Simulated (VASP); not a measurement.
These are revPBE GGA, VASP's PBE PAW potentials (set 64) (plane waves; VASP) values and carry that method's errors.

VASP ran on this input.

INCAR:
```
SYSTEM = NbN
PREC = Accurate; ENCUT = 520; LREAL = .False.
LASPH = .True.; ICHARG = 11
EDIFF = 1E-7; NELM = 100; ALGO = Normal
LMAXMIX = 4
ISMEAR = 0; SIGMA = 0.05
GGA = RE
LWAVE = .False.; LCHARG = .False.; LORBIT = 11
```

KPOINTS:
```
k-points along high-symmetry lines
15
Line-mode
Reciprocal
  0.000000   0.000000   0.000000 ! GAMMA
  0.500000   0.000000   0.500000 ! X

  0.500000   0.000000   0.500000 ! X
  0.625000   0.250000   0.625000 ! U

  0.375000   0.375000   0.750000 ! K
  0.000000   0.000000   0.000000 ! GAMMA

  0.000000   0.000000   0.000000 ! GAMMA
  0.500000   0.500000   0.500000 ! L

  0.500000   0.500000   0.500000 ! L
  0.500000   0.250000   0.750000 ! W

  0.500000   0.250000   0.750000 ! W
  0.500000   0.000000   0.500000 ! X
```

### POSCAR
```
NbN
1
    0.0000000000     2.2164500674     2.2164500674
    2.2164500674     0.0000000000     2.2164500674
    2.2164500674     2.2164500674    -0.0000000000
Nb N
1 1
Direct
  0.0000000000   0.0000000000   0.0000000000
  0.5000000000   0.5000000000   0.5000000000
```

POTCAR, in this order: Nb_sv N (PBE.64 set). Program: vasp_std. Read from the step before: CHGCAR.

The resulting files:

### OSZICAR
```
       N       E                     dE             d eps       ncg     rms          rms(c)
DAV:   1     0.171283595744E+03    0.17128E+03   -0.10564E+04  2348   0.146E+03
DAV:   2    -0.856813475309E+01   -0.17985E+03   -0.17354E+03  2705   0.500E+02
DAV:   3    -0.174514601207E+02   -0.88833E+01   -0.84759E+01  3447   0.928E+01
DAV:   4    -0.179988584114E+02   -0.54740E+00   -0.53166E+00  3388   0.215E+01
DAV:   5    -0.180203189260E+02   -0.21461E-01   -0.21451E-01  3576   0.313E+00
DAV:   6    -0.180208656222E+02   -0.54670E-03   -0.54669E-03  3474   0.456E-01
DAV:   7    -0.180208714422E+02   -0.58200E-05   -0.58220E-05  3352   0.413E-02
DAV:   8    -0.180208715342E+02   -0.92007E-07   -0.91322E-07  2504   0.534E-03
   1 F= -.18020872E+02 E0= -.18020470E+02  d E =-.802672E-03
```

### OUTCAR
```
 val. band max:       12.8765498403   @ k =   0.2143   0.2143   0.2143

 cond. band min:      12.9185405094   @ k =   0.1339   0.1339   0.2679



 k-point     1 :       0.0000    0.0000    0.0000
  band No.  band energies     occupation
      1     -42.8133      2.00000
      2     -18.4908      2.00000
      3     -18.4908      2.00000
      4     -18.4908      2.00000
      5      -3.8651      2.00000
      6      10.3753      2.00000
      7      10.3753      2.00000
      8      10.3753      2.00000
      9      11.6966      2.00000
     10      11.6966      2.00000
     11      11.6966      2.00000
     12      13.4936      0.00000
     13      13.4936      0.00000

 k-point     2 :       0.0357    0.0000    0.0357
  band No.  band energies     occupation
      1     -42.8114      2.00000
      2     -18.5033      2.00000
      3     -18.4948      2.00000
      4     -18.4948      2.00000
      5      -3.8302      2.00000
      6      10.0431      2.00000
      7      10.2681      2.00000
      8      10.2681      2.00000
      9      11.6420      2.00000
     10      11.8612      2.00000
     11      11.8612      2.00000
     12      13.5113      0.00000
     13      13.8051      0.00000

 k-point     3 :       0.0714    0.0000    0.0714
  band No.  band energies     occupation
      1     -42.8055      2.00000
      2     -18.5394      2.00000
      3     -18.5063      2.00000
      4     -18.5063      2.00000
      5      -3.7287      2.00000
      6       9.3237      2.00000
      7      10.0462      2.00000
      8      10.0462      2.00000
      9      11.4860      2.00000
     10      12.2530      2.00000
     11      12.2530      2.00000
     12      13.5640      0.00000
     13      14.4311      0.00000

 k-point     4 :       0.1071    0.0000    0.1071
  band No.  band energies     occupation
      1     -42.7961      2.00000
      2     -18.5962      2.00000
      3     -18.5248      2.00000
      4     -18.5248      2.00000
...
```

The density is held fixed in this step, so its total energy and stress have no physical meaning.

The compound is NbN in the rock salt structure, the cubic δ form, which competes with hexagonal ones. It was relaxed first.
